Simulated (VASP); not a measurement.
These are PBEsol GGA, VASP's PBE PAW potentials (set 64) (plane waves; VASP) values and carry that method's errors.

Gaps are without spin-orbit coupling.

```yaml
volume_per_atom: 13.75 Å³/atom
band gap (over mesh and band path): 3.69 eV
smallest direct gap (over mesh and band path): 3.97 eV
```

Q: Which relaxed crystal gives these values?
(A) SrHfO3, Pm-3m (221)
(B) ZnCdS2, P-4m2 (115)
(C) Pb2SeS, R-3m (166)
(D) PbSe, Fm-3m (225)

A: A, SrHfO3, Pm-3m (221)
